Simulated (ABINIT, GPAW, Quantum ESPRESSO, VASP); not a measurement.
# BP (P6_3mc, 4 atoms in the cell) computed with different codes at matched settings

Self-consistent single point.

```yaml
crystal:
  lattice:
    - [3.18832, 0.00000, 0.00000]
    - [-1.59416, 2.76117, 0.00000]
    - [0.00000, 0.00000, 5.29007]
  atoms:
    - { symbol: B, position: [0.66667, 0.33333, 0.50041] }
    - { symbol: B, position: [0.33333, 0.66667, 0.00041] }
    - { symbol: P, position: [0.66667, 0.33333, 0.87459] }
    - { symbol: P, position: [0.33333, 0.66667, 0.37459] }
```

All programs got the same cell, k-point mesh and kind of occupations (some realise fixed ones as a very narrow smearing) (in GPAW's words: kpts = 10 10 5; mesh shift (steps) = 0 0 0; occupations.name = fixed-uniform); potentials, basis and cutoffs are each program's usual ones.

```tsv
code	model	largest force (eV/Å)	gap on the mesh (eV)	cutoff
GPAW	LDA (Perdew-Wang 92), GPAW PAW datasets LDA (gpaw-data 1.0.1)	0.004	1.054	900 eV
Quantum ESPRESSO	LDA (PZ), GBRV 1.5 ultrasoft (LDA) pseudopotentials	0.004	1.050	40 Ry
ABINIT	LDA (PW92), norm-conserving pseudopotentials (PseudoDojo nc-sr-04 LDA standard)	0.007	1.073	1034 eV
VASP	LDA (PZ), VASP's LDA PAW potentials (set 64)	–	1.050	400 eV
```

A dash marks a value that a program does not give, or that is left out as unsure.

Gaps are read on the mesh. Another mesh or the band path gives a smaller gap, so these values are not converged in the mesh.

The spread over the programs that give each value: largest force within 0.004 eV/Å; gap on the mesh within 0.023 eV.

This is the wurtzite form of BP, not its usual zincblende form. The starting cell comes from a database of computed structures (which also holds hypothetical and non-ambient phases and stackings), without a prior relaxation at this level. On GPAW's run: Another mesh or the band path of this cell gives a smaller gap, so this value is not converged in the mesh.

Why do the programs differ, and what cannot be compared?

Differences of this kind can come from the potentials, where these differ, and from what each basis and cutoff leave unconverged. The zero of total energies and Fermi levels follows the potentials and each program's conventions, so they are not compared here. The same LDA comes in different parametrisations, which differ slightly.

VASP ran the fixed occupations as a Gaussian smearing of 0.01 eV.

Left out of this page: unnamed code, CP2K, Elk, FLEUR and SIESTA (not drawn, or without a comparable value).

Keys are those of the unnamed code.
